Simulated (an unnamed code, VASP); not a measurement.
**Cross-check of Mg (Mg strained to the junction's net) between VASP and the unnamed code**

One calculation is typed for both programs; each brings its own data sets. How far apart do they land? The structure shown is the end of the unnamed-code relaxation below.

Main program and level: unnamed code; plane waves, with VASP 6.6.1 beside it; PBE.

### 1. The starting structure

It takes space group P6_3/mmc (No. 194, hexagonal). The conventional cell has a = 3.111 Å, b = 3.111 Å, c = 5.214 Å, α = 90.00°, β = 90.00°, γ = 120.00°. Nearest to Mg lie 12 Mg at 3.11 to 3.17 Å.

### 2. The unnamed code: relaxation, PBE

The unnamed code runs on its default PAW (the set named soft_2) files.

This run makes the geometry at which the two programs are then compared.

input.yaml reads:

```yaml
crystal:
  lattice:
    - [3.111, 0.0, 0.0]
    - [-1.5555, 2.6942050312, 0.0]
    - [0.0, 0.0, 5.2799708464]
  atoms:
    - { symbol: Mg, position: [0.0, 0.0, 0.0] }
    - { symbol: Mg, position: [0.3333333333, 0.6666666667, 0.5] }
kpoints:
  mp_grid: { grid: [12, 12, 6] }
scf:
  occupations: { method: fermi_dirac, width: 0.1 }
  max_iter: 150
hamiltonian:
  xc: pbe
relax:
  f_tol: 0.01
  max_steps: 40
  cell: { fix: [a, b, angles] }
```

Launch:

```
$ dft run input.yaml --threads 4 --pin off --max-ram 12288MiB --backend cpu --events-out ev --progress --plain --runs-dir out
```

Numbers of over 12 decimals in the logs are rounded to 6 here.

Output:

```text
Engine: dft, aarch64-unknown-linux-gnu
Pseudopotentials: kind: paw
Pseudopotential: Mg, paw, valence charge 10, recommended cutoff 420 eV (normal), Mg.paw
Functional definition: PBE
  parameter kappa = 0.804
  parameter beta = 0.066725
  exchange = pbe_x(kappa = kappa, mu = beta*pi^2/3)
  correlation = pbe_c(beta = beta)
Crystal: 2 atoms, lattice volume = 44.255 Å³
Basis set: ecut = 420 eV, 881 PW (Γ), exchange–correlation on 48×48×72 points (8 copies of the dense FFT grid, shifted against one another)
Bands: 14, of which v1, the nominal top of the filled ones, is band 10 counted from 1 (9 counted from 0)
Symmetry: 24 space group operations
Space group: P63/mmc (ITA 194), of the structure as read, at distance tolerance 3.5e-5 Å
k-points: 76 of 864
Non-local potential: Mg, projectors of the file, l = 0: 3, l = 1: 2, l = 2: 1
PAW form: soft (Blöchl's): semilocal exchange-correlation on the pseudo side does not see the compensation charge
PAW one-centre angular grid: Mg, 110 points (default); XC on 64 Gauss nodes
Initial density: superposition of atomic densities (neutral atoms: chi_scale 0, normalization atom), corrected by the library's trained network
Initial wavefunctions: pseudopotential atomic-orbital guess
Functional: x = pbe(κ = 0.804, μ = 0.219515), c = pbe(β = 0.066725)
SCF iter   1: F=—  HF=-3847.597066 eV  |F-HF|=—  |Δ(HF+E_count)|=         —  Δρ=7.48e-4  dr2=2.71e-4  ethr=1.77e-3  ⟨swp⟩=5.1  Hψ=5335  notcnv=0
preconditioner: auto → Kerker (q_TF=auto, 2.390 Å⁻¹)  [metal: Δε(μ)=0.053 eV  Ē_g=7.097 eV  σ=0.100 eV  W_gap=0.13  n_scr=10 (ndim 8)  ℏωp=11.2 eV  f_vac=0.000  D(μ)=0.97/eV (n_scr^D=2)]
SCF iter   2: F=—  HF=-3847.596732 eV  |F-HF|=—  |Δ(HF+E_count)|=   3.35e-4  Δρ=4.60e-4  dr2=9.89e-5  ethr=1.35e-6  ⟨swp⟩=2.2  Hψ=2274  notcnv=0
SCF iter   3: F=—  HF=-3847.596791 eV  |F-HF|=—  |Δ(HF+E_count)|=   5.92e-5  Δρ=2.02e-4  dr2=1.52e-5  ethr=4.94e-7  ⟨swp⟩=2.1  Hψ=1833  notcnv=0
SCF iter   4: F=—  HF=-3847.596785 eV  |F-HF|=—  |Δ(HF+E_count)|=   5.37e-6  Δρ=9.42e-5  dr2=2.73e-6  ethr=7.59e-8  ⟨swp⟩=2.0  Hψ=1813  notcnv=0
SCF iter   5: F=—  HF=-3847.596784 eV  |F-HF|=—  |Δ(HF+E_count)|=   1.46e-6  Δρ=3.69e-5  dr2=2.90e-7  ethr=1.37e-8  ⟨swp⟩=2.0  Hψ=1816  notcnv=0
SCF iter   6: F=-3847.596784 eV  HF=-3847.596784 eV  |F-HF|=1.70e-9  |Δ(HF+E_count)|=   1.90e-7  Δρ=4.15e-6  dr2=5.22e-9  ethr=5.00e-10  ⟨swp⟩=4.0  Hψ=3081  notcnv=0
SCF 1 converged in 6 iterations: F = -3847.596784 eV  dr2 = 5.22e-9
  greatest PAW one-centre occupation: 1.000 electrons in one spin orbital (limit 2), on the Mg atom at site 1 (counted from 0), in its partial waves of l = 0
relax step   1: F+E_penalty+E_count = -3847.59678373 eV  Δ(F+E_penalty+E_count) = +0.000e0 eV  max|allowed force component| = 3.701e-17 eV/Å  Δτ_max = 0.0000 Å  P = +1.572 GPa  Ω = 44.255 Å³  fix = [a, b, alpha, beta, gamma]  reactions: a +2.770, b +2.770 GPa  (6 SCF iters, dr2 threshold 1.00e-7 eV, accepted)
[...]
relax step   2: F+E_penalty+E_count = -3847.59807988 eV  Δ(F+E_penalty+E_count) = -1.296e-3 eV  max|allowed force component| = 5.551e-17 eV/Å  Δτ_max = 0.0000 Å  P = +1.858 GPa  Ω = 43.910 Å³  energy of the carried Pulay correction = +7.478e-6 eV  fix = [a, b, alpha, beta, gamma]  reactions: a +2.963, b +2.963 GPa  (3 SCF iters, dr2 threshold 2.00e-7 eV, accepted)
[...]
relax step   3: F+E_penalty+E_count = -3847.59831153 eV  Δ(F+E_penalty+E_count) = -2.316e-4 eV  max|allowed force component| = 6.476e-17 eV/Å  Δτ_max = 0.0000 Å  P = +2.086 GPa  Ω = 43.652 Å³  energy of the carried Pulay correction = +1.309e-5 eV  fix = [a, b, alpha, beta, gamma]  reactions: a +3.088, b +3.088 GPa  (3 SCF iters, dr2 threshold 2.00e-7 eV, accepted)
[...]
relax step   4: F+E_penalty+E_count = -3847.59832218 eV  Δ(F+E_penalty+E_count) = -1.066e-5 eV  max|allowed force component| = 1.133e-16 eV/Å  Δτ_max = 0.0000 Å  P = +2.042 GPa  Ω = 43.701 Å³  energy of the carried Pulay correction = +1.202e-5 eV  fix = [a, b, alpha, beta, gamma]  reactions: a +3.066, b +3.066 GPa  (3 SCF iters, dr2 threshold 1.70e-8 eV, accepted)
[...]
relax step   5: F+E_penalty+E_count = -3847.59831028 eV  Δ(F+E_penalty+E_count) = +1.190e-5 eV  max|allowed force component| = 1.156e-16 eV/Å  Δτ_max = 0.0000 Å  P = +2.042 GPa  Ω = 43.701 Å³  fix = [a, b, alpha, beta, gamma]  reactions: a +3.066, b +3.066 GPa  stress off target by 5.23e-3 GPa on what of the cell is left free  SCF on the basis re-selected at this cell (its energy is not comparable with the rows above)  (4 SCF iters)
basis re-selected at this cell: Δ(F+E_penalty+E_count) = +1.190e-5 eV, ΔP = +0.000 GPa vs the last step (what re-selecting the basis moved, of the pressure what is left beyond the Pulay correction that the steps carried, after the strain that the cell walked since its last selection, with what the two solves' SCF thresholds leave and, on support functions, any second-order correction that the steps lacked; it is no m [...]
SCF converged after 4 iterations
Free energy (F): -3847.598310 eV
Harris-Foulkes:  -3847.598310 eV  (|F-HF|=1.36e-12)
Internal energy: -3847.570096 eV  (E = F + TS)
E sigma→0 (E₀):  -3847.584203 eV
Entropy (-TS):   -0.028215 eV (-14.107 meV/atom)
Fermi energy:    6.062881 eV
--- Per-component energies (eV) ---
  E_band       = -705.766525
  E_kinetic    = 150.349454
  E_local      = -3201.925856  (includes V_loc(G=0)·N_el)
  E_nonlocal   = 191.376976
  E_hartree    = 1142.108490
  E_xc         = -57.235084
  E_vxc        = -73.853543  (∫ρ·V_xc dr)
  E_paw        = -584.767863  (= ΣΔE_a)
  E_vpaw       = -55.930539  (= ΣTr[D̂ρ^β])
  E_aug_tail   = -0.000006  (compensation charges beyond the density's cutoff)
  E_ewald      = -1487.476207
  E_smearing   = -0.028215  (= −TS)
  E_closure    = 0.000000  (closes the sum)
  Σ components = -3847.598310   (vs F -3847.598310, Δ=0.00e0)
--- Forces (eV/Å), atoms counted from 1 ---
  atom   1  Mg     0.00000000     0.00000000     0.00000000
  atom   2  Mg     0.00000000    -0.00000000    -0.00000000
  max |Σ_I F_I| component: 4.63e-18 eV/Å
--- Stress (GPa, compression-positive) ---
        3.065952       0.000000       0.000000
        0.000000       3.065952       0.000000
        0.000000       0.000000      -0.005230
  P = ⅓ Tr σ = 2.0422 GPa (20.422 kbar)
--- Relaxed structure (4 steps of the walk, 4 accepted, 1 SCFs on fresh bases) ---
  F+E_penalty+E_count = -3847.59831028 eV   max|allowed force component| = 1.156e-16 eV/Å   (the final SCF, on the basis selected at the relaxed cell)
  cell:  # Å, volume = 43.7010 Å³
    - [3.111000, 0, 0]
    - [-1.555500, 2.694205, 0]
    - [0, 0, 5.213870]
  atoms:
    - { symbol: Mg, position: [9.251858539620017e-18, -5.088522196306341e-17, 0] }
    - { symbol: Mg, position: [0.333333, 0.666667, 0.5] }
```

Run time: 2.5 s. Hardware: 4 threads of Arm Neoverse V1, shared host; peak memory 0.33 GiB.

The column dr2 measures how far the density is from self-consistency, as an energy; F and HF (Harris–Foulkes) agree once it is small.

### 3. VASP: single point, PBE

The same cell, functional, mesh and smearing now go to VASP, with its own data sets.

Lines of VASP's logs that name or quote its potential files are left out.

INCAR reads:

```
SYSTEM = Mg
PREC = Accurate
ENCUT = 600
EDIFF = 1E-06
NELM = 120
ISMEAR = -1
SIGMA = 0.1
LREAL = .FALSE.
ALGO = Normal
GGA = PE
NBANDS = 8
LORBIT = 11
LWAVE = .FALSE.
LCHARG = .FALSE.
ISIF = 2
LASPH = .TRUE.
GGA_COMPAT = .FALSE.
```

POSCAR reads:

```
Mg
1.0
    3.1110000000      0.0000000000      0.0000000000
   -1.5555000000      2.6942050312      0.0000000000
    0.0000000000      0.0000000000      5.2138704400
Mg
2
Direct
    0.0000000000      1.0000000000      1.0000000000
    0.3333333334      0.6666666666      0.5000000000
```

KPOINTS reads:

```
Automatic mesh
0
Gamma
12 12 6
0 0 0
```

The projector-augmented-wave data sets are Mg (PBE family, release 64).

Launch:

```
$ mpirun -np 1 vasp_std
```

Output:

```text
[banner, memory and clock lines left out]
running    1 mpi-ranks, on    1 nodes
 distrk:  each k-point on    1 cores,    1 groups
 distr:  one band on    1 cores,    1 groups

 POSCAR found type information on POSCAR Mg
 POSCAR found :  1 types and       2 ions
 LDA part: xc-table for (Slater+PW92), standard interpolation
 POSCAR, INCAR and KPOINTS ok, starting setup
 FFT: planning ... GRIDC
 FFT: planning ... GRID_SOFT
 FFT: planning ... GRID
 WAVECAR not read
 entering main loop
       N       E                     dE             d eps       ncg     rms          rms(c)
DAV:   1     0.103612730057E+00    0.10361E+00   -0.16059E+03  1224   0.401E+02
DAV:   2    -0.300444571622E+01   -0.31081E+01   -0.29550E+01  1616   0.262E+01
DAV:   3    -0.302167765013E+01   -0.17232E-01   -0.17190E-01  1728   0.251E+00
DAV:   4    -0.302173047698E+01   -0.52827E-04   -0.52825E-04  1616   0.997E-02
DAV:   5    -0.302173058616E+01   -0.10918E-06   -0.10902E-06  1752   0.402E-03    0.949E-01
DAV:   6    -0.301519130335E+01    0.65393E-02   -0.54072E-04  1488   0.204E-01    0.607E-01
DAV:   7    -0.300776541610E+01    0.74259E-02   -0.20269E-03  1248   0.351E-01    0.329E-02
DAV:   8    -0.300777361966E+01   -0.82036E-05   -0.16222E-05  1920   0.267E-02    0.707E-03
DAV:   9    -0.300777265372E+01    0.96594E-06   -0.10475E-06  1304   0.555E-03
   1 F= -.30077727E+01 E0= -.29936936E+01  d E =-.281581E-01
```

Hardware: 1 MPI rank of Intel Xeon Platinum 8559C (Emerald Rapids), shared host.

Parts of OUTCAR (step 3):

```text
ion  position               nearest neighbor table
   1  0.000  0.000  0.000-   2 3.17   2 3.17   2 3.17   2 3.17   2 3.17   2 3.17
   2  0.333  0.667  0.500-   1 3.17   1 3.17   1 3.17   1 3.17   1 3.17   1 3.17

  LATTYP: Found a hexagonal cell.
 ALAT       =     3.1110000000
 C/A-ratio  =     1.6759467824

 Subroutine GETGRP returns: Found 24 space group operations
 (whereof 12 operations were pure point group operations)

The static configuration has the point symmetry D_3h.
 The point group associated with its full space group is D_6h.

 Found     76 irreducible k-points:

   k-points           NKPTS =     76   k-points in BZ     NKDIM =     76   number of bands    NBANDS=      8

   dimension x,y,z NGX =    28 NGY =   28 NGZ =   42
   dimension x,y,z NGXF=    56 NGYF=   56 NGZF=   84

   ENCUT  =  600.0 eV  44.10 Ry    6.64 a.u.   6.21  6.21 10.41*2*pi/ulx,y,z

   NELECT =       4.0000    total number of electrons

 k-points in reciprocal lattice and weights: Automatic mesh
   0.00000000  0.00000000  0.00000000       0.001
   0.08333333 -0.00000000  0.00000000       0.007
   0.16666667 -0.00000000  0.00000000       0.007
   0.25000000 -0.00000000  0.00000000       0.007
   0.33333333 -0.00000000  0.00000000       0.007
   0.41666667 -0.00000000  0.00000000       0.007
   0.50000000 -0.00000000  0.00000000       0.003
   0.08333333  0.08333333  0.00000000       0.007
   0.16666667  0.08333333  0.00000000       0.014
[...]
0.33333333  0.25000000  0.50000000       0.014
   0.33333333  0.33333333  0.50000000       0.002

 average (electrostatic) potential at core
       1 -38.8870       2 -38.8870

 E-fermi :   2.8913

 k-point     1 :       0.0000    0.0000    0.0000
  band No.  band energies     occupation
      1      -4.2509      2.00000
      2       0.9661      2.00000
      3       1.3598      2.00000
      4      14.4705      0.00000
      5      14.4705      0.00000
      6      14.7408      0.00000
      7      14.7636      0.00000
      8      14.7636      0.00000

 k-point     2 :       0.0833   -0.0000    0.0000
  band No.  band energies     occupation
      1      -4.1066      2.00000
      2       1.0976      2.00000
      3       1.5001      2.00000
      4      12.1295      0.00000
      5      13.3178      0.00000
      6      14.0099      0.00000
      7      15.4959      0.00000
      8      16.0597      0.00000

 k-point     3 :       0.1667   -0.0000    0.0000
  band No.  band energies     occupation
      1      -3.6749      2.00000
      2       1.4926      2.00000
      3       1.9153      1.99988
      4       9.4933      0.00000
      5      12.2551      0.00000
      6      12.6855      0.00000
      7      14.2104      0.00000
      8      14.9552      0.00000

  Total        0.8026795      0.8026795     -0.0366946      0.0000000      0.0000000      0.0000000
  in kB       29.4280743     29.4280743     -1.3453096      0.0000000      0.0000000      0.0000000
  external PRESSURE =      19.1702796 kB  Pullay stress =       0.0000000 kB

  energy-cutoff  :      600.00
  volume of cell :       43.70
      direct lattice vectors                 reciprocal lattice vectors
     3.111000000  0.000000000  0.000000000     0.321440051  0.185583500  0.000000000
    -1.555500000  2.694205031  0.000000000     0.000000000  0.371167000  0.000000000
     0.000000000  0.000000000  5.213870440     0.000000000  0.000000000  0.191796097

 POSITION                                       TOTAL-FORCE (eV/Angst)
 -----------------------------------------------------------------------------------
      0.00000      0.00000      0.00000        -0.000000      0.000000      0.000000
      0.00000      1.79614      2.60694         0.000000      0.000000      0.000000
 -----------------------------------------------------------------------------------
    total drift:                                0.000000     -0.000000     -0.000000

  FREE ENERGIE OF THE ION-ELECTRON SYSTEM (eV)
  ---------------------------------------------------
  free  energy   TOTEN  =        -3.0077726537 eV

  energy  without entropy=       -2.9796145574  energy(sigma->0) =       -2.99369361

 total charge
# of ion       s       p       d       tot
------------------------------------------
    1        0.211   0.135   0.013   0.359
    2        0.211   0.135   0.013   0.359
--------------------------------------------------
tot          0.422   0.270   0.026   0.718

[... 3 further parts left out ...]
```

The run ends at a pressure of 1.92 GPa.

### 4. Side by side

Known differences besides the potentials themselves: the data sets hold 20 valence electrons in the unnamed code (on its default PAW (the set named soft_2) files) and 4 in VASP; the cutoff is 420 eV in the unnamed code and 600 eV in VASP; the unnamed code's pressure holds a Pulay correction, VASP's none. Total energies have different zeros and are not compared.

Both answers:

| quantity | unnamed code | VASP | difference |
| --- | --- | --- | --- |
| pressure (GPa) | 2.04 | 1.92 | +0.13 |

### 5. Results

```yaml
difference_in_pressure_single_point_pbe: 0.13 GPa
```

In words: The difference in pressure is 0.13 GPa (single point, PBE), within the 1 GPa picked in this series as the mark of a large difference. The data sets hold unlike numbers of valence electrons (20 in the unnamed code and 4 in VASP), so part of the differences may come from the potentials. Such differences can come from data sets, numerical settings and the points named under the comparisons, not from the functional's error against experiment.

[Lines on the potential files, build, host, timing and source positions are cut from VASP's logs without a mark.]

[Logs are printed without paths, hosts, clocks, repeated set-up lines and the standing remarks that a program may print on its own settings, such as how far it seeks lower states.]

[Hosts, paths, dates, database ids (printed as entryN), source tags and the programs' standing remarks are cut or masked in the printed files.]

[VASP runs that did not converge can be left out without a line of their own.]
